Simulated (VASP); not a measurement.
# MgBe2Te3 (P3m1) in VASP: single point with HSE06

Aim: the single point of MgBe2Te3 with HSE06.

Everything below comes from runs of VASP 6.6.1. Logs are shortened: lines on timing, memory, paths and dates and some standing lists are left out, and cuts for length are marked.

## Step 1: The cell of the first run

Symmetry: P3m1, No. 156, trigonal system. Conventional cell: a = 4.162 Å, b = 4.162 Å, c = 10.445 Å, α = 90.00°, β = 90.00°, γ = 120.00°. Within 3.2 Å of Be (site symmetry 3m) lie 4 Te at 2.44 to 2.52 Å. Be (site symmetry 3m) has 4 Te at 2.44 to 2.53 Å within 3.2 Å. Mg (site symmetry 3m) has 4 Te at 2.70 to 2.79 Å within 3.6 Å. Within 3.2 Å of Te (site symmetry 3m) lie 4 Be at 2.44 to 2.52 Å. Within 3.3 Å of Te (site symmetry 3m) lie 3 Be at 2.53 Å and 1 Mg at 2.79 Å. Within 3.2 Å of Te (site symmetry 3m) lie 1 Be at 2.44 Å and 3 Mg at 2.70 Å.

## Step 2: Single point, HSE06

File POSCAR:

```
MgBe2Te3
1.0
    4.1616767904      0.0000000000      0.0000000000
   -2.0808383952      3.6041178228      0.0000000000
    0.0000000000      0.0000000000     10.4445297631
Be Mg Te
2 1 3
Direct
    0.0000000000      0.0000000000     -0.0118794103
    0.6666666667      0.3333333333      0.6809078845
    0.3333333333      0.6666666667      0.3386508357
    0.6666666667      0.3333333333      0.9146672969
    0.3333333333      0.6666666667      0.6060218565
    0.0000000000      0.0000000000      0.2216315366
```

File INCAR.step1:

```
PREC = Accurate
ENCUT = 520
EDIFF = 1E-5
ISMEAR = 0
SIGMA = 0.01
LREAL = F
LASPH = T
NELM = 80
ALGO = Normal
ISIF = 2
LWAVE = T
NBANDS = 21
GGA = PE
KPAR = 4
```

File INCAR.step2:

```
PREC = Accurate
ENCUT = 520
EDIFF = 1E-7
ISMEAR = 0
SIGMA = 0.01
LREAL = F
LASPH = T
NELM = 80
ALGO = Normal
ISIF = 2
LWAVE = F
LCHARG = T
GGA = PE
LHFCALC = T
HFSCREEN = 0.2079
PRECFOCK = Fast
LVHAR = T
NBANDS = 21
ISTART = 1
KPAR = 4
```

File KPOINTS:

```
regular mesh
0
Gamma
  6 6 2
```

Potentials or basis: VASP PAW PBE potentials, release 64 (Be, Mg, Te).

On the command line:

```console
$ cat potpaw_PBE.64/Be/POTCAR potpaw_PBE.64/Mg/POTCAR potpaw_PBE.64/Te/POTCAR > POTCAR
$ cp INCAR.step1 INCAR
$ mpirun -np 4 vasp_std > vasp.out
$ cp INCAR.step2 INCAR
$ mpirun -np 4 vasp_std > vasp.out
```

OUTCAR:

```text
PREC = Accurate
   ENCUT = 520
   EDIFF = 1E-7
   ISMEAR = 0
   LREAL = F
   LASPH = T
   NELM = 80
   ISIF = 2
   GGA = PE
   LHFCALC = T
   HFSCREEN = 0.2079
   PRECFOCK = Fast
   ISTART = 1

 ion  position               nearest neighbor table
   1  0.000  0.000  0.988-   6 2.44   4 2.52   4 2.52   4 2.52
   2  0.667  0.333  0.681-   4 2.44   5 2.53   5 2.53   5 2.53
   3  0.333  0.667  0.339-   6 2.70   6 2.70   6 2.70   5 2.79
   4  0.667  0.333  0.915-   2 2.44   1 2.52   1 2.52   1 2.52
   5  0.333  0.667  0.606-   2 2.53   2 2.53   2 2.53   3 2.79
   6  0.000  0.000  0.222-   1 2.44   3 2.70   3 2.70   3 2.70

  LATTYP: Found a hexagonal cell.
 ALAT       =     4.1616767904
 C/A-ratio  =     2.5096926766

  Lattice vectors:

 A1 = (   4.1616767904,   0.0000000000,   0.0000000000)
 A2 = (  -2.0808383952,   3.6041178228,   0.0000000000)
 A3 = (   0.0000000000,   0.0000000000,  10.4445297631)

Analysis of symmetry for initial positions (statically):
=====================================================================
 Subroutine PRICEL returns:
 Original cell was already a primitive cell.

 Routine SETGRP: Setting up the symmetry group for a
 hexagonal supercell.

 Subroutine GETGRP returns: Found  6 space group operations
 (whereof  6 operations were pure point group operations)
 out of a pool of 24 trial point group operations.

The static configuration has the point symmetry C_3v.

Analysis of symmetry for dynamics (positions and initial velocities):
=====================================================================
 Subroutine PRICEL returns:
 Original cell was already a primitive cell.

 Routine SETGRP: Setting up the symmetry group for a
 hexagonal supercell.

 Subroutine GETGRP returns: Found  6 space group operations
 (whereof  6 operations were pure point group operations)
 out of a pool of 24 trial point group operations.

The dynamic configuration has the point symmetry C_3v.

 Subroutine INISYM returns: Found  6 space group operations
 (whereof  6 operations are pure point group operations),
 and found     1 'primitive' translations

----------------------------------------------------------------------------------------

                                     Primitive cell

  volume of cell :     156.6593

  direct lattice vectors                    reciprocal lattice vectors
     4.161676790  0.000000000  0.000000000     0.240287761  0.138730204  0.000000000
    -2.080838395  3.604117823  0.000000000     0.000000000  0.277460408  0.000000000
     0.000000000  0.000000000 10.444529763     0.000000000  0.000000000  0.095743899

  length of vectors
     4.161676790  4.161676790 10.444529763     0.277460408  0.277460408  0.095743899

  position of ions in fractional coordinates (direct lattice)
     0.000000000  0.000000000  0.988120590
     0.666666667  0.333333333  0.680907885
     0.333333333  0.666666667  0.338650836
     0.666666667  0.333333333  0.914667297
     0.333333333  0.666666667  0.606021856
     0.000000000  0.000000000  0.221631537

  ion indices of the primitive-cell ions
   primitive index   ion index
                 1           1
                 2           2
                 3           3
                 4           4
                 5           5
                 6           6

----------------------------------------------------------------------------------------

 KPOINTS: regular mesh

Automatic generation of k-mesh.
 Grid dimensions read from file:
 generate k-points for:    6    6    2

 Generating k-lattice:

  Cartesian coordinates                     Fractional coordinates (reciprocal lattice)
     0.040047960  0.023121701  0.000000000     0.166666667 -0.000000000  0.000000000
     0.000000000  0.046243401  0.000000000     0.000000000  0.166666667  0.000000000
     0.000000000  0.000000000  0.047871949     0.000000000  0.000000000  0.500000000

  Length of vectors
     0.046243401  0.046243401  0.047871949

  Shift w.r.t. Gamma in fractional coordinates (k-lattice)
     0.000000000  0.000000000  0.000000000

 Subroutine IBZKPT returns following result:
 ===========================================

 Found     14 irreducible k-points:

 Following reciprocal coordinates:
            Coordinates               Weight
  0.000000  0.000000  0.000000      1.000000
  0.166667  0.000000  0.000000      6.000000
  0.333333  0.000000  0.000000      6.000000
  0.500000 -0.000000  0.000000      3.000000
  0.166667  0.166667  0.000000      6.000000
  0.333333  0.166667  0.000000     12.000000
  0.333333  0.333333  0.000000      2.000000
  0.000000  0.000000  0.500000      1.000000
  0.166667  0.000000  0.500000      6.000000
  0.333333  0.000000  0.500000      6.000000
  0.500000 -0.000000  0.500000      3.000000
  0.166667  0.166667  0.500000      6.000000
  0.333333  0.166667  0.500000     12.000000
  0.333333  0.333333  0.500000      2.000000
   k-points           NKPTS =     14   k-points in BZ     NKDIM =     72   number of bands    NBANDS=     21
   number of dos      NEDOS =    301   number of ions     NIONS =      6
   total plane-waves  NPLWV =  81920
   dimension x,y,z NGX =    32 NGY =   32 NGZ =   80
   dimension x,y,z NGXF=    64 NGYF=   64 NGZF=  160
   ions per type =               2   1   3
   NGX,Y,Z   is equivalent  to a cutoff of  12.78, 12.78, 12.73 a.u.
   NGXF,Y,Z  is equivalent  to a cutoff of  25.57, 25.57, 25.47 a.u.
 SYSTEM =  unknown system
   PREC   = accura    normal or accurate (medium, high low for compatibility)
   ISTART =      1    job   : 0-new  1-cont  2-samecut
   ICHARG =      0    charge: 1-file 2-atom 10-const
   ISPIN  =      1    spin polarized calculation?
   LNONCOLLINEAR =      F non collinear calculations
   LSORBIT =      F    spin-orbit coupling
   LASPH  =      T    aspherical Exc in radial PAW
   ENCUT  =  520.0 eV  38.22 Ry    6.18 a.u.   7.74  7.74 19.42*2*pi/ulx,y,z
   NELM   =     80;   NELMIN=  2; NELMDL=  0     # of ELM steps
   EDIFF  = 0.1E-06   stopping-criterion for ELM
   LREAL  =      F    real-space projection
   EDIFFG = 0.1E-05   stopping-criterion for IOM
   NSW    =      0    number of steps for IOM
   IBRION =     -1    ionic relax: 0-MD 1-quasi-New 2-CG
   NFREE  =      0    steps in history (QN), initial steepest desc. (CG)
   ISIF   =      2    stress and relaxation
   ISYM   =      3    0-nonsym 1-usesym 2-fastsym
   POTIM  = 0.5000    time-step for ionic-motion
   TEBEG  =    0.0;   TEEND  =   0.0 temperature during run
   PSTRESS=    0.0 pullay stress
   NELECT =      24.0000    total number of electrons
   NUPDOWN=      -1.0000    fix difference up-down
   EMIN   =  10.00;   EMAX   =-10.00  energy-range for DOS
   EFERMI =   0.00;   METHOD = LEGACY
   ISMEAR =     0;   SIGMA  =   0.01  broadening in eV -4-tet -1-fermi 0-gaus
   EFERMI_NEDOS =   21; number of points for ismear=-14 and -15
   IALGO  =     38    algorithm
   IMIX   =      1    mixing-type and parameters
     AMIX     =   0.40;   BMIX     =  1.00
     AMIX_MAG =   1.60;   BMIX_MAG =  1.00
  volume/ion in A,a.u.               =      26.11       176.20
  Fermi-wavevector in a.u.,A,eV,Ry     =   0.875978  1.655358 10.440259  0.767337
  Thomas-Fermi vector in A             =   1.995724
   LORBIT       =      0    0 simple, 1 ext, 2 COOP (PROOUT), +10 PAW based schemes
   GGA     = PE    functional components
   LHFCALC =     T    Hartree Fock is set to
   PRECFOCK=fast      Normal, Fast or Accurate (Low or Medium for compatibility)
   ENCUT4O =  -1.0   cutoff for four orbital integrals eV
   NKREDX  =     1    reduce k-point grid by
   NKREDY  =     1    reduce k-point grid by
   NKREDZ  =     1    reduce k-point grid by
   AEXX    =    0.2500 exact exchange contribution
   HFSCREEN=    0.2079 screening length (either q_TF or 0.3 A-1)
   HFSCREENC=   0.2079 screening length for correlation (either q_TF or 0.3 A-1)
   ENCUTFOCK=  -1.0 apply spherical cutoff to Coloumb kernel
   IVDW    =     0    specifies the selected vdW correction
   LEPSILON=     F    determine dielectric tensor
   LRPA    =     F    only Hartree local field effects (RPA)
 non-spin polarized calculation
 Gauss-broadening in eV      SIGMA  =   0.01
  energy-cutoff  :      520.00
  volume of cell :      156.66
 maximum number of plane-waves:      4254
 NGX is ok and might be reduce to    32
  NGX = 18; NGY = 18; NGZ = 48

 number of electron      24.0000000 magnetization

 Free energy of the ion-electron system (eV)
  ---------------------------------------------------
  ext. energy  EPLUGINS =         0.00000000
  ---------------------------------------------------
  free energy    TOTEN  =       -24.59612942 eV

  energy without entropy =      -24.59612942  energy(sigma->0) =      -24.59612942

 E-fermi :   3.6102     XC(G=0):  -7.1867

 val. band max:        3.5027533001   @ k =   0.0000   0.0000   0.0000
 cond. band min:       6.1074333074   @ k =   0.5000  -0.0000   0.0000
 fundamental gap:      2.6046800073
 Fermi energy:         3.6102318117

 k-point     1 :       0.0000    0.0000    0.0000
  band No.  band energies     occupation
      1      -9.3320      2.00000
      2      -8.5763      2.00000
      3      -8.2237      2.00000
      4      -1.2302      2.00000
      5      -0.6606      2.00000
      6       2.2616      2.00000
[... 13 lines left out ...]
     20       8.7107      0.00000
     21      10.3462      0.00000

 k-point     2 :       0.1667    0.0000    0.0000
  band No.  band energies     occupation
      1      -9.1202      2.00000
      2      -8.4062      2.00000
      3      -8.0698      2.00000
      4      -1.0959      2.00000
      5      -0.5749      2.00000
      6       1.0150      2.00000
[... 13 lines left out ...]
     20       9.5386      0.00000
     21       9.7597      0.00000
[... 247 lines left out ...]
      5      -1.3120      2.00000
      6      -0.5531      2.00000
[... 13 lines left out ...]
     20      10.1686      0.00000
     21      10.7700      0.00000

 k-point    14 :       0.3333    0.3333    0.5000
  band No.  band energies     occupation
      1      -7.9036      2.00000
      2      -7.8374      2.00000
      3      -7.5209      2.00000
      4      -1.4799      2.00000
      5      -1.4343      2.00000
      6      -0.8106      2.00000
[... 13 lines left out ...]
     20      10.8206      0.00000
     21      10.8329      0.00000

------------------------ aborting loop because EDIFF is reached ----------------------------------------

  FORCE on cell =-STRESS in cart. coord.  units (eV):
  Direction    XX          YY          ZZ          XY          YZ          ZX
  --------------------------------------------------------------------------------------
  -------------------------------------------------------------------------------------
  Total       -0.6807549     -0.6807549     -0.6184892      0.0000000      0.0000000      0.0000000
  in kB       -6.9621777     -6.9621777     -6.3253778      0.0000000      0.0000000      0.0000000
  external PRESSURE =      -6.7499111 kB  Pullay stress =       0.0000000 kB

 VOLUME and BASIS-vectors are now :
 -----------------------------------------------------------------------------
  energy-cutoff  :      520.00
  volume of cell :      156.66
      direct lattice vectors                 reciprocal lattice vectors
     4.161676790  0.000000000  0.000000000     0.240287761  0.138730204  0.000000000
    -2.080838395  3.604117823  0.000000000     0.000000000  0.277460408  0.000000000
     0.000000000  0.000000000 10.444529763     0.000000000  0.000000000  0.095743899

 POSITION                                       TOTAL-FORCE (eV/Angst)
 -----------------------------------------------------------------------------------
      0.00000      0.00000     10.32045        -0.000000      0.000000     -0.004492
      2.08084      1.20137      7.11176        -0.000000      0.000000     -0.001714
     -0.00000      2.40275      3.53705        -0.000000     -0.000000     -0.011607
      2.08084      1.20137      9.55327         0.000000      0.000000      0.001855
     -0.00000      2.40275      6.32961        -0.000000     -0.000000      0.064286
      0.00000      0.00000      2.31484        -0.000000      0.000000     -0.048328
 -----------------------------------------------------------------------------------
    total drift:                               -0.000001      0.000000     -0.000079

  FREE ENERGIE OF THE ION-ELECTRON SYSTEM (eV)
  ---------------------------------------------------
  free  energy   TOTEN  =       -24.5961294239 eV

  energy  without entropy=      -24.5961294239  energy(sigma->0) =      -24.59612942
```

Run time: 29 min. Hardware: 4 MPI ranks of Oxide Virtual Turin-like, shared host; peak memory 0.41 GiB.

Results:

```
Free energy            : -24.5961 eV
Pressure               : -0.7 GPa
Largest force          : 0.064 eV/Å
Band gap on the k mesh : 2.60 eV (least direct gap 3.18 eV)
```

Forces on the atoms (eV/Å):
```
Be   0.000  0.000 -0.004
Be   0.000  0.000 -0.002
Mg   0.000  0.000 -0.012
Te   0.000  0.000  0.002
Te   0.000  0.000  0.064
Te   0.000  0.000 -0.048
```

Caveat: the PAW data sets were made with another functional, which shifts forces and pressure a little; spin-orbit coupling is left out, which moves the levels of the heavy elements. A k mesh can miss the band edges.
